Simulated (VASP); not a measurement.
# ZnH2: band edges, masses and strain, part 9 of 10

Wanted: where the band edges of ZnH2 lie, how heavy the carriers are and how strain moves the gap. The cell is generated by rule, not measured, and may not be a known phase.

VASP 6.6.1, plane waves and PAW; the level of theory is named at each step.

So far, least gap on mesh and path (eV): step 3 (bands on a dense mesh) 1.23; step 8 (bands on the mesh of the strain series) 1.23; step 10 (bands of the strained cell, strain hydrostatic -0.5 %) 1.28; step 12 (bands of the strained cell, strain hydrostatic 0.5 %) 1.18; step 16 (bands of the strained cell, strain along x 0.5 %) 1.22.

**20. Bands of the strained cell**

Level of this step: PBEsol; plane waves and PAW (Zn, H); invented cell (VASP).

File INCAR:

```
SYSTEM = ZnH2
PREC = Accurate
ENCUT = 400
EDIFF = 1E-06
NELM = 100
ISMEAR = 0
SIGMA = 0.02
LREAL = .FALSE.
ALGO = Normal
GGA = PS
NBANDS = 20
LORBIT = 11
LWAVE = .FALSE.
LCHARG = .FALSE.
KPAR = 4
ISIF = 2
```

File POSCAR:

```
ZnH2
1.0
    3.0264171230      0.0000000000      0.0000000000
   -1.5132085620      2.6340588816      0.0000000000
    0.0000000000      0.0000000000      5.3710600000
Zn H
1 2
Direct
    0.0000000000      0.0000000000      0.0000000000
    0.3337902759      0.6675805529      0.1592287069
    0.6662097241      0.3324194471      0.8407712931
```

File KPOINTS:

```
Automatic mesh
0
Gamma
10 10 6
0 0 0
```

File KPOINTS_OPT:

```
Line mode
16
Line-mode
Reciprocal
  0.00000000   0.00000000   0.00000000 GAMMA
 -0.66501242   0.33250621   0.00000000 X

 -0.66501242   0.33250621   0.00000000 X
 -0.50000000   0.00000000   0.00000000 S

 -0.50000000   0.00000000   0.00000000 S
 -0.50000000   0.00000000   0.50000000 R

 -0.50000000   0.00000000   0.50000000 R
 -0.66501242   0.33250621   0.50000000 A

 -0.66501242   0.33250621   0.50000000 A
  0.00000000   0.00000000   0.50000000 Z

  0.00000000   0.00000000   0.50000000 Z
  0.00000000   0.00000000   0.00000000 GAMMA

  0.00000000   0.00000000   0.00000000 GAMMA
  0.00000000  -0.50000000   0.00000000 Y

  0.00000000  -0.50000000   0.00000000 Y
 -0.33498758  -0.33250621   0.00000000 X1

 -0.33498758  -0.33250621   0.00000000 X1
 -0.33498758  -0.33250621   0.50000000 A1

 -0.33498758  -0.33250621   0.50000000 A1
  0.00000000  -0.50000000   0.50000000 T

  0.00000000  -0.50000000   0.50000000 T
  0.00000000  -0.50000000   0.00000000 Y

  0.00000000   0.00000000   0.50000000 Z
  0.00000000  -0.50000000   0.50000000 T
```

Potentials, in the order of the species: Zn and H (PBE family, release 64).

Launch:

```console
mpirun -np 4 vasp_std
```

What it wrote:

```text
[... set-up lines as in an earlier step ...]
 entering main loop
       N       E                     dE             d eps       ncg     rms          rms(c)
DAV:   1     0.615147806517E+02    0.61515E+02   -0.53633E+03  6940   0.651E+02
DAV:   2    -0.295464718020E+01   -0.64469E+02   -0.57709E+02  7196   0.167E+02
DAV:   3    -0.757139723771E+01   -0.46168E+01   -0.45791E+01  8140   0.438E+01
DAV:   4    -0.760991123034E+01   -0.38514E-01   -0.38505E-01  7876   0.420E+00
[...]
DAV:  10    -0.706530322613E+01   -0.25668E-04   -0.11166E-04  8052   0.139E-01    0.148E-02
DAV:  11    -0.706533514059E+01   -0.31914E-04   -0.28547E-05  7400   0.410E-02    0.663E-03
DAV:  12    -0.706533518530E+01   -0.44706E-07   -0.16841E-06  7920   0.168E-02
   1 F= -.70653352E+01 E0= -.70653352E+01  d E =-.152648E-23
 Start KPOINTS_OPT (optional k-point list driver)
k-point batch [1-172\192]
       N       E                     dE             ncg
DAV:   1    -0.554980178311E+04   -0.75760E+05     6908
DAV:   2    -0.169466988228E+05   -0.11397E+05     7292
DAV:   3    -0.177882115065E+05   -0.84151E+03     8072
DAV:   4    -0.177954541600E+05   -0.72427E+01     7992
DAV:   5    -0.177954633022E+05   -0.91422E-02     7624
DAV:   6    -0.177954633257E+05   -0.23535E-04     7632
DAV:   7    -0.177954633260E+05   -0.23891E-06     6048
k-point batch [173-192\192]
       N       E                     dE             ncg
DAV:   1     0.637600510034E+05   -0.78559E+04      808
DAV:   2     0.624316826327E+05   -0.13284E+04      832
DAV:   3     0.623379510717E+05   -0.93732E+02      920
DAV:   4     0.623371312053E+05   -0.81987E+00      956
DAV:   5     0.623371301954E+05   -0.10099E-02      912
DAV:   6     0.623371301929E+05   -0.24994E-05      904
DAV:   7     0.623371301928E+05   -0.23530E-07      700
```

It took 30 s on 4 MPI ranks of AMD EPYC 7R43, shared host; peak memory 0.91 GiB; 1.9 min of CPU time.

OUTCAR, selected parts (step 20):

```text
  Total       -2.8573415     -2.8522750     -0.1883399      0.0000000      0.0018496     -0.0000000
  in kB     -106.9198817   -106.7302951     -7.0475566      0.0000000      0.0692097     -0.0000000
  external PRESSURE =     -73.5659111 kB  Pullay stress =       0.0000000 kB

 POSITION                                       TOTAL-FORCE (eV/Angst)
 -----------------------------------------------------------------------------------
      0.00000      0.00000      0.00000         0.000000      0.000000      0.000000
     -0.00000      1.75845      0.85523        -0.000000      0.001066      0.000665
      1.51321      0.87561      4.51583         0.000000     -0.001066     -0.000665
 -----------------------------------------------------------------------------------
    total drift:                               -0.000000     -0.000000     -0.000000

  FREE ENERGIE OF THE ION-ELECTRON SYSTEM (eV)
  ---------------------------------------------------
  free  energy   TOTEN  =        -7.0653351853 eV

  energy  without entropy=       -7.0653351853  energy(sigma->0) =       -7.06533519

[... 2 parts as in an earlier step ...]

[... 1 further part left out ...]
[key lines of the parts left out:]
E-fermi :  -2.2978
```

Electronic bands along the path, in eV, zero at the valence-band top; v1 is the highest filled band, c1 the lowest empty one:

```tsv
point	v4	v3	v2	v1	c1	c2	c3	c4
Γ	-5.79	-5.74	-5.74	-2.23	4.69	10.55	12.35	14.05
0.47 of the way	-5.81	-5.74	-5.52	-0.68	6.03	6.24	6.47	11.42
X	-5.90	-5.77	-1.50	-1.46	1.18	7.03	7.14	7.16
0.47 of the way	-5.76	-5.75	-2.91	-1.16	2.66	5.65	6.97	9.84
S	-5.75	-5.56	-3.71	-1.37	3.68	5.05	9.10	9.59
0.47 of the way	-5.75	-5.56	-3.69	-1.34	3.52	4.68	9.14	9.89
R	-5.74	-5.56	-3.66	-1.30	3.34	4.30	9.18	10.27
0.47 of the way	-5.75	-5.73	-3.03	-1.14	2.82	4.74	6.60	10.02
A	-5.90	-5.77	-1.46	-1.42	1.30	6.19	6.45	6.47
0.47 of the way	-5.82	-5.71	-5.25	-0.73	5.25	5.25	9.73	10.41
Z	-5.75	-5.74	-5.74	-2.72	6.97	9.21	12.22	13.03
0.47 of the way	-5.77	-5.74	-5.74	-2.51	5.69	10.15	12.29	14.07
Γ	-5.79	-5.74	-5.74	-2.23	4.69	10.55	12.35	14.05
0.47 of the way	-5.81	-5.75	-5.67	-1.02	5.74	6.00	8.96	11.04
Y	-5.75	-5.56	-3.73	-1.44	3.71	4.99	9.22	9.55
0.53 of the way	-5.76	-5.76	-2.90	-1.22	2.69	5.60	6.99	9.84
X1	-5.90	-5.77	-1.50	-1.46	1.18	7.03	7.14	7.16
0.47 of the way	-5.90	-5.77	-1.48	-1.44	1.23	6.61	6.79	6.81
A1	-5.90	-5.77	-1.46	-1.42	1.30	6.19	6.45	6.47
0.47 of the way	-5.76	-5.75	-2.85	-1.16	2.65	4.84	6.40	9.58
T	-5.74	-5.56	-3.68	-1.37	3.35	4.24	9.29	10.33
0.53 of the way	-5.75	-5.56	-3.71	-1.41	3.54	4.62	9.25	9.90
Y	-5.75	-5.56	-3.73	-1.44	3.71	4.99	9.22	9.55
jump to Z	-5.75	-5.74	-5.74	-2.72	6.97	9.21	12.22	13.03
0.47 of the way	-5.81	-5.75	-5.63	-1.46	5.59	8.03	9.77	10.84
T	-5.74	-5.56	-3.68	-1.37	3.35	4.24	9.29	10.33
```

Of the projections kept (Zn, H), the largest for each band there; the rest of the weight can lie on other orbitals:

```tsv
point	v4	v3	v2	v1	c1	c2	c3	c4
Γ	Zn 0.99	Zn 1.00	Zn 1.00	H 0.65	Zn 0.91	H 0.80	H 0.65	Zn 0.96
X	Zn 1.00	Zn 1.00	Zn 0.56	Zn 0.56	Zn 0.98	Zn 0.96	Zn 0.62	Zn 0.62
S	Zn 1.00	Zn 1.00	H 0.55	Zn 0.78	Zn 0.57	Zn 0.84	Zn 0.92	Zn 0.78
R	Zn 1.00	Zn 1.00	H 0.55	Zn 0.77	Zn 0.61	Zn 0.85	Zn 0.93	Zn 0.69
A	Zn 1.00	Zn 1.00	Zn 0.56	Zn 0.56	Zn 0.98	Zn 0.96	Zn 0.66	Zn 0.66
Z	Zn 0.98	Zn 1.00	Zn 1.00	H 0.65	H 0.95	Zn 0.72	Zn 0.61	H 0.63
```

Between step 8 and this run (strain along y 0.5 %) the value for the least gap on mesh and path moves from 1.23 eV to 1.18 eV.

**21. Strained cell, atoms relaxed**

INCAR: that of step 20 with these lines changed.

```diff
@@ -10,3 +10,3 @@
 GGA = PS
-NBANDS = 20
+NBANDS = 13
 LORBIT = 11
@@ -15,2 +15,5 @@
 KPAR = 4
+IBRION = 2
+NSW = 30
 ISIF = 2
+EDIFFG = -0.003
```

File POSCAR:

```
ZnH2
1.0
    3.0264171230      0.0000000000      0.0000000000
   -1.5132085620      2.6209541110      0.0000000000
    0.0000000000      0.0000000000      5.3442047000
Zn H
1 2
Direct
    0.0000000000      0.0000000000      0.0000000000
    0.3333333330      0.6666666670      0.1599022524
    0.6666666670      0.3333333330      0.8400977476
```

KPOINTS is that of step 20.

Launch:

```console
mpirun -np 4 vasp_std
```

What it wrote:

```text
[... set-up lines as in an earlier step ...]
 entering main loop
       N       E                     dE             d eps       ncg     rms          rms(c)
DAV:   1     0.451134766109E+02    0.45113E+02   -0.60056E+03  1872   0.101E+03
DAV:   2    -0.523936848390E+01   -0.50353E+02   -0.48071E+02  2017   0.200E+02
DAV:   3    -0.761056994720E+01   -0.23712E+01   -0.23660E+01  2257   0.464E+01
DAV:   4    -0.762399626031E+01   -0.13426E-01   -0.13426E-01  2042   0.396E+00
[...]
DAV:  10    -0.707874793503E+01   -0.20205E-04   -0.22894E-04  2267   0.296E-01    0.152E-02
DAV:  11    -0.707878135230E+01   -0.33417E-04   -0.48634E-05  2032   0.961E-02    0.918E-03
DAV:  12    -0.707878122592E+01    0.12638E-06   -0.39996E-06  2172   0.361E-02
   1 F= -.70787812E+01 E0= -.70787812E+01  d E =-.707878E+01
[...]
2 F= -.70788006E+01 E0= -.70788006E+01  d E =-.193773E-04
[...]
3 F= -.70788347E+01 E0= -.70788347E+01  d E =-.534778E-04
[...]
4 F= -.70788041E+01 E0= -.70788041E+01  d E =-.228584E-04
[...]
5 F= -.70788394E+01 E0= -.70788394E+01  d E =-.581769E-04
[...]
reached required accuracy - stopping structural energy minimisation
```

Run time: 13 s. Hardware: 4 MPI ranks; peak memory 0.44 GiB.

Parts of OUTCAR (step 21):

```text
  Total       -2.8185021     -2.8185021     -0.2129899      0.0000000      0.0000000      0.0000000
  in kB     -106.5264998   -106.5264998     -8.0500465      0.0000000      0.0000000      0.0000000
  external PRESSURE =     -73.7010153 kB  Pullay stress =       0.0000000 kB

 POSITION                                       TOTAL-FORCE (eV/Angst)
 -----------------------------------------------------------------------------------
      0.00000      0.00000      0.00000        -0.000000      0.000000      0.000000
     -0.00000      1.74730      0.85858        -0.000000     -0.000000     -0.000499
      1.51321      0.87365      4.48563         0.000000      0.000000      0.000499
 -----------------------------------------------------------------------------------
    total drift:                                0.000000      0.000000     -0.000000

  FREE ENERGIE OF THE ION-ELECTRON SYSTEM (eV)
  ---------------------------------------------------
  free  energy   TOTEN  =        -7.0788394028 eV

  energy  without entropy=       -7.0788394028  energy(sigma->0) =       -7.07883940

[... 2 parts as in an earlier step ...]

[... 2 further parts left out ...]
[key lines of the parts left out:]
E-fermi :  -2.3028
```

**22. Bands of the strained cell**

INCAR: that of step 21 with these lines changed.

```diff
@@ -10,3 +10,3 @@
 GGA = PS
-NBANDS = 13
+NBANDS = 20
 LORBIT = 11
@@ -15,5 +15,2 @@
 KPAR = 4
-IBRION = 2
-NSW = 30
 ISIF = 2
-EDIFFG = -0.003
```

File POSCAR:

```
ZnH2
1.0
    3.0264171230      0.0000000000      0.0000000000
   -1.5132085620      2.6209541110      0.0000000000
    0.0000000000      0.0000000000      5.3442047000
Zn H
1 2
Direct
    0.0000000000      0.0000000000      0.0000000000
    0.3333333330      0.6666666670      0.1606555658
    0.6666666670      0.3333333330      0.8393444342
```

KPOINTS is that of step 21.

File KPOINTS_OPT:

```
Line mode
16
Line-mode
Reciprocal
  0.00000000   0.00000000   0.00000000 GAMMA
  0.50000000   0.00000000   0.00000000 M

  0.50000000   0.00000000   0.00000000 M
  0.33333333   0.33333333   0.00000000 K

  0.33333333   0.33333333   0.00000000 K
  0.00000000   0.00000000   0.00000000 GAMMA

  0.00000000   0.00000000   0.00000000 GAMMA
  0.00000000   0.00000000   0.50000000 A

  0.00000000   0.00000000   0.50000000 A
  0.50000000   0.00000000   0.50000000 L

  0.50000000   0.00000000   0.50000000 L
  0.33333333   0.33333333   0.50000000 H

  0.33333333   0.33333333   0.50000000 H
  0.00000000   0.00000000   0.50000000 A

  0.50000000   0.00000000   0.50000000 L
  0.50000000   0.00000000   0.00000000 M

  0.33333333   0.33333333   0.00000000 K
  0.33333333   0.33333333   0.50000000 H
```

Launch:

```console
mpirun -np 4 vasp_std
```

What it wrote:

```text
[... set-up lines as in an earlier step ...]
 entering main loop
       N       E                     dE             d eps       ncg     rms          rms(c)
DAV:   1     0.604461770949E+02    0.60446E+02   -0.52924E+03  2896   0.648E+02
DAV:   2    -0.318149062578E+01   -0.63628E+02   -0.57316E+02  3012   0.167E+02
DAV:   3    -0.758892223122E+01   -0.44074E+01   -0.43751E+01  3396   0.430E+01
DAV:   4    -0.762280296242E+01   -0.33881E-01   -0.33874E-01  3352   0.403E+00
[...]
DAV:  10    -0.707880710338E+01   -0.25781E-04   -0.10795E-04  3396   0.137E-01    0.146E-02
DAV:  11    -0.707883857505E+01   -0.31472E-04   -0.27985E-05  3072   0.391E-02    0.605E-03
DAV:  12    -0.707883866067E+01   -0.85618E-07   -0.15434E-06  3280   0.160E-02
   1 F= -.70788387E+01 E0= -.70788387E+01  d E =-.957143E-31
 Start KPOINTS_OPT (optional k-point list driver)
k-point batch [1-72\144]
       N       E                     dE             ncg
DAV:   1    -0.256353980732E+04   -0.21474E+05     2904
DAV:   2    -0.731997127781E+04   -0.47564E+04     2988
DAV:   3    -0.766888527193E+04   -0.34891E+03     3536
DAV:   4    -0.767187888673E+04   -0.29936E+01     3424
DAV:   5    -0.767188308860E+04   -0.42019E-02     3252
DAV:   6    -0.767188310147E+04   -0.12866E-04     3384
DAV:   7    -0.767188310156E+04   -0.88620E-07     2760
k-point batch [73-144\144]
       N       E                     dE             ncg
DAV:   1    -0.230082767571E+04   -0.35936E+05     2888
DAV:   2    -0.698079176379E+04   -0.46800E+04     3012
DAV:   3    -0.732484911425E+04   -0.34406E+03     3376
DAV:   4    -0.732770084075E+04   -0.28517E+01     3324
DAV:   5    -0.732770413280E+04   -0.32921E-02     3228
DAV:   6    -0.732770414014E+04   -0.73331E-05     2944
DAV:   7    -0.732770414030E+04   -0.16106E-06     2416
```

Elapsed: 17 s, on 4 MPI ranks; peak memory 0.6 GiB; 67 s of CPU time.

From OUTCAR (step 22):

```text
  Total       -2.8017899     -2.8017899     -0.1938801      0.0000000      0.0000000     -0.0000000
  in kB     -105.8948554   -105.8948554     -7.3277812      0.0000000      0.0000000     -0.0000000
  external PRESSURE =     -73.0391640 kB  Pullay stress =       0.0000000 kB

 POSITION                                       TOTAL-FORCE (eV/Angst)
 -----------------------------------------------------------------------------------
      0.00000      0.00000      0.00000        -0.000000     -0.000000      0.000000
     -0.00000      1.74730      0.85858         0.000000     -0.000000     -0.000475
      1.51321      0.87365      4.48563        -0.000000      0.000000      0.000475
 -----------------------------------------------------------------------------------
    total drift:                                0.000000      0.000000     -0.000000

  FREE ENERGIE OF THE ION-ELECTRON SYSTEM (eV)
  ---------------------------------------------------
  free  energy   TOTEN  =        -7.0788386607 eV

  energy  without entropy=       -7.0788386607  energy(sigma->0) =       -7.07883866

[... 2 parts as in an earlier step ...]

[... 1 further part left out ...]
[key lines of the parts left out:]
E-fermi :  -2.2605
```

The run ends at a pressure of -7.30 GPa, with forces up to 4.7e-4 eV/Å.

**23. Strained cell, atoms relaxed**

INCAR: that of step 22 with these lines changed.

```diff
@@ -10,3 +10,3 @@
 GGA = PS
-NBANDS = 20
+NBANDS = 13
 LORBIT = 11
@@ -15,2 +15,5 @@
 KPAR = 4
+IBRION = 2
+NSW = 30
 ISIF = 2
+EDIFFG = -0.003
```

File POSCAR:

```
ZnH2
1.0
    3.0264171230      0.0000000000      0.0000000000
   -1.5132085620      2.6209541110      0.0000000000
    0.0000000000      0.0000000000      5.3979153000
Zn H
1 2
Direct
    0.0000000000      0.0000000000      0.0000000000
    0.3333333330      0.6666666670      0.1599022524
    0.6666666670      0.3333333330      0.8400977476
```

KPOINTS is that of step 22.

Launch:

```console
mpirun -np 4 vasp_std
```

What it wrote:

```text
[... set-up lines as in an earlier step ...]
 entering main loop
       N       E                     dE             d eps       ncg     rms          rms(c)
DAV:   1     0.455707930896E+02    0.45571E+02   -0.59967E+03  1872   0.998E+02
DAV:   2    -0.515970476129E+01   -0.50730E+02   -0.48363E+02  2017   0.199E+02
DAV:   3    -0.760775901152E+01   -0.24481E+01   -0.24432E+01  2247   0.470E+01
DAV:   4    -0.762122441647E+01   -0.13465E-01   -0.13465E-01  2037   0.394E+00
[...]
DAV:  10    -0.707839168692E+01   -0.21856E-04   -0.22933E-04  2313   0.294E-01    0.153E-02
DAV:  11    -0.707842681550E+01   -0.35129E-04   -0.50193E-05  2032   0.983E-02    0.924E-03
DAV:  12    -0.707842663945E+01    0.17606E-06   -0.41623E-06  2152   0.374E-02
   1 F= -.70784266E+01 E0= -.70784266E+01  d E =-.707843E+01
[...]
2 F= -.70784543E+01 E0= -.70784543E+01  d E =-.276199E-04
[...]
3 F= -.70785034E+01 E0= -.70785034E+01  d E =-.767614E-04
[...]
4 F= -.70784577E+01 E0= -.70784577E+01  d E =-.310757E-04
[...]
5 F= -.70785100E+01 E0= -.70785100E+01  d E =-.833498E-04
[...]
reached required accuracy - stopping structural energy minimisation
```

Run time: 13 s. Hardware: 4 MPI ranks; peak memory 0.48 GiB; 48 s of CPU time.

Parts of OUTCAR (step 23):

```text
  Total       -2.7983192     -2.7983192     -0.1886796      0.0000000      0.0000000      0.0000000
  in kB     -104.7113025   -104.7113025     -7.0602697      0.0000000      0.0000000      0.0000000
  external PRESSURE =     -72.1609583 kB  Pullay stress =       0.0000000 kB

 POSITION                                       TOTAL-FORCE (eV/Angst)
 -----------------------------------------------------------------------------------
      0.00000      0.00000      0.00000         0.000000     -0.000000      0.000000
     -0.00000      1.74730      0.85838        -0.000000      0.000000      0.000402
      1.51321      0.87365      4.53954         0.000000     -0.000000     -0.000402
 -----------------------------------------------------------------------------------
    total drift:                               -0.000000     -0.000000     -0.000000

  FREE ENERGIE OF THE ION-ELECTRON SYSTEM (eV)
  ---------------------------------------------------
  free  energy   TOTEN  =        -7.0785099892 eV

  energy  without entropy=       -7.0785099892  energy(sigma->0) =       -7.07850999

[... 2 parts as in an earlier step ...]

[... 2 further parts left out ...]
[key lines of the parts left out:]
E-fermi :  -2.3362
```

**24. Bands of the strained cell**

INCAR: that of step 23 with these lines changed.

```diff
@@ -10,3 +10,3 @@
 GGA = PS
-NBANDS = 13
+NBANDS = 20
 LORBIT = 11
@@ -15,5 +15,2 @@
 KPAR = 4
-IBRION = 2
-NSW = 30
 ISIF = 2
-EDIFFG = -0.003
```

File POSCAR:

```
ZnH2
1.0
    3.0264171230      0.0000000000      0.0000000000
   -1.5132085620      2.6209541110      0.0000000000
    0.0000000000      0.0000000000      5.3979153000
Zn H
1 2
Direct
    0.0000000000      0.0000000000      0.0000000000
    0.3333333330      0.6666666670      0.1590198504
    0.6666666670      0.3333333330      0.8409801496
```

KPOINTS is that of step 23.

KPOINTS_OPT is that of step 22.

Launch:

```console
mpirun -np 4 vasp_std
```

What it wrote:

```text
[... set-up lines as in an earlier step ...]
 entering main loop
       N       E                     dE             d eps       ncg     rms          rms(c)
DAV:   1     0.621111292939E+02    0.62111E+02   -0.53067E+03  2896   0.649E+02
DAV:   2    -0.292030901849E+01   -0.65031E+02   -0.58475E+02  2980   0.169E+02
DAV:   3    -0.758382536247E+01   -0.46635E+01   -0.46261E+01  3396   0.440E+01
DAV:   4    -0.762274471371E+01   -0.38919E-01   -0.38911E-01  3308   0.427E+00
[...]
DAV:  10    -0.707847596327E+01   -0.27892E-04   -0.11104E-04  3360   0.138E-01    0.147E-02
DAV:  11    -0.707850912458E+01   -0.33161E-04   -0.29092E-05  3092   0.411E-02    0.637E-03
DAV:  12    -0.707850920717E+01   -0.82585E-07   -0.16945E-06  3328   0.168E-02
   1 F= -.70785092E+01 E0= -.70785092E+01  d E =-.634189E-29
 Start KPOINTS_OPT (optional k-point list driver)
k-point batch [1-72\144]
       N       E                     dE             ncg
DAV:   1    -0.262059072856E+04   -0.22021E+05     2896
DAV:   2    -0.734878813829E+04   -0.47282E+04     3024
DAV:   3    -0.770534319736E+04   -0.35656E+03     3484
DAV:   4    -0.770843557484E+04   -0.30924E+01     3444
DAV:   5    -0.770844012584E+04   -0.45510E-02     3224
DAV:   6    -0.770844013994E+04   -0.14099E-04     3308
DAV:   7    -0.770844014005E+04   -0.10957E-06     2776
k-point batch [73-144\144]
       N       E                     dE             ncg
DAV:   1    -0.237828370127E+04   -0.37209E+05     2920
DAV:   2    -0.702102699560E+04   -0.46427E+04     3012
DAV:   3    -0.736135143226E+04   -0.34032E+03     3340
DAV:   4    -0.736409806190E+04   -0.27466E+01     3296
DAV:   5    -0.736410134114E+04   -0.32792E-02     3256
DAV:   6    -0.736410134894E+04   -0.78016E-05     3080
DAV:   7    -0.736410134905E+04   -0.11078E-06     2364
```

The job ended after 15 s (4 MPI ranks; peak memory 0.63 GiB).

Parts of OUTCAR (step 24):

```text
  Total       -2.8007844     -2.8007844     -0.1879798      0.0000000      0.0000000      0.0000000
  in kB     -104.8035494   -104.8035494     -7.0340824      0.0000000      0.0000000      0.0000000
  external PRESSURE =     -72.2137271 kB  Pullay stress =       0.0000000 kB

 POSITION                                       TOTAL-FORCE (eV/Angst)
 -----------------------------------------------------------------------------------
      0.00000      0.00000      0.00000         0.000000      0.000000      0.000000
     -0.00000      1.74730      0.85838        -0.000000     -0.000000     -0.000038
      1.51321      0.87365      4.53954        -0.000000      0.000000      0.000038
 -----------------------------------------------------------------------------------
    total drift:                               -0.000000     -0.000000      0.000000

  FREE ENERGIE OF THE ION-ELECTRON SYSTEM (eV)
  ---------------------------------------------------
  free  energy   TOTEN  =        -7.0785092072 eV

  energy  without entropy=       -7.0785092072  energy(sigma->0) =       -7.07850921

[... 2 parts as in an earlier step ...]

[... 1 further part left out ...]
[key lines of the parts left out:]
E-fermi :  -2.3125
```

The run ends at a pressure of -7.22 GPa.

(Part 9 of 10 ends here.)

[Lines on the potential files, build, host, timing and source positions are cut from VASP's logs without a mark.]

[Logs are printed without paths, hosts, clocks, repeated set-up lines and the standing remarks that a program may print on its own settings, such as how far it seeks lower states.]

[Hosts, paths, dates, database ids (printed as entryN), source tags and the programs' standing remarks are cut or masked in the printed files.]

[In band tables of VASP the shares of atoms and orbitals are scaled to a sum of 1 inside the atoms' spheres.]
